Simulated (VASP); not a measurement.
Level of theory: PBEsol GGA, VASP's PBE PAW potentials (set 64) (plane waves; VASP).

The input files of a VASP run:

### INCAR
```
GGA = PS
NSW = 60
LREAL = F   ! projection in real space or not
IBRION = 2   ! conjugate gradients
LWAVE = F
PREC = Accurate
SYSTEM = CsCdF3
LASPH = T
EDIFF = 1E-6   ! SCF stop (eV)
LMAXMIX = 4   ! l cut-off of mixed one-centre charges
LCHARG = F
SIGMA = 0.05   ! width (eV)
ALGO = Normal   ! blocked Davidson
ISMEAR = 0
NELM = 100
EDIFFG = -0.02
ISIF = 3   ! ions, shape and volume
ENCUT = 520
```

**POSCAR**
```
CsCdF3
1
    4.4748396762    -0.0000000000    -0.0000000000
   -0.0000000000     4.4748396762    -0.0000000000
    0.0000000000     0.0000000000     4.4748396762
Cs Cd F
1 1 3
Direct
  0.0000000000   0.0000000000   0.0000000000
  0.5000000000   0.5000000000   0.5000000000
  0.0000000000   0.5000000000   0.5000000000
  0.5000000000   0.0000000000   0.5000000000
  0.5000000000   0.5000000000   0.0000000000
```

### KPOINTS
```
Automatic mesh
0
Gamma
5 5 5
0 0 0
```

POTCAR, in this order: Cs_sv Cd F (PBE.64 set). Program: vasp_std.

The run wrote:

File OSZICAR:
```
       N       E                     dE             d eps       ncg     rms          rms(c)
DAV:   1     0.336934192598E+03    0.33693E+03   -0.23536E+04   500   0.162E+03
DAV:   2    -0.274840687302E+01   -0.33968E+03   -0.33144E+03   614   0.370E+02
DAV:   3    -0.225339651009E+02   -0.19786E+02   -0.19753E+02   561   0.988E+01
DAV:   4    -0.226786925771E+02   -0.14473E+00   -0.14463E+00   598   0.905E+00
DAV:   5    -0.226797826091E+02   -0.10900E-02   -0.10896E-02   582   0.717E-01    0.118E+01
DAV:   6    -0.202353567145E+02    0.24444E+01   -0.10218E+01   673   0.441E+01    0.874E+00
DAV:   7    -0.202679597580E+02   -0.32603E-01   -0.13688E+00   511   0.883E+00    0.553E+00
DAV:   8    -0.202437464900E+02    0.24213E-01   -0.45078E-01   553   0.575E+00    0.124E+00
DAV:   9    -0.202149400019E+02    0.28806E-01   -0.14224E-01   528   0.319E+00    0.219E-01
DAV:  10    -0.202159128472E+02   -0.97285E-03   -0.11823E-02   568   0.947E-01    0.142E-01
DAV:  11    -0.202160939651E+02   -0.18112E-03   -0.26820E-04   566   0.220E-01    0.865E-02
DAV:  12    -0.202161215757E+02   -0.27611E-04   -0.43097E-04   554   0.178E-01    0.904E-03
DAV:  13    -0.202161235678E+02   -0.19921E-05   -0.26197E-05   557   0.420E-02    0.742E-03
DAV:  14    -0.202161227799E+02    0.78785E-06   -0.18411E-06   396   0.118E-02
   1 F= -.20216123E+02 E0= -.20216123E+02  d E =-.202161E+02
```

File OUTCAR:
```
------------------------ aborting loop because EDIFF is reached ----------------------------------------
  FORCE on cell =-STRESS in cart. coord.  units (eV):
  Direction    XX          YY          ZZ          XY          YZ          ZX
  --------------------------------------------------------------------------------------
  Total       -0.0734102     -0.0734102     -0.0734102      0.0000000      0.0000000     -0.0000000
  in kB       -1.3126068     -1.3126068     -1.3126068      0.0000000      0.0000000     -0.0000000
  external PRESSURE =      -1.3126068 kB  Pullay stress =       0.0000000 kB
  volume of cell :       89.61
      direct lattice vectors                 reciprocal lattice vectors
     4.474839676  0.000000000  0.000000000     0.223471693  0.000000000  0.000000000
     0.000000000  4.474839676  0.000000000     0.000000000  0.223471693  0.000000000
     0.000000000  0.000000000  4.474839676     0.000000000  0.000000000  0.223471693
  FREE ENERGIE OF THE ION-ELECTRON SYSTEM (eV)
  ---------------------------------------------------
  free  energy   TOTEN  =       -20.2161227799 eV

  energy  without entropy=      -20.2161227799  energy(sigma->0) =      -20.21612278

 reached required accuracy - stopping structural energy minimisation
```
(Selected blocks of OUTCAR.)

The structure comes from a computed database's CsCdF3 entry (Pm-3m); how it stands against other phases isn't given here. It was relaxed first. The start is the result of an earlier pass.
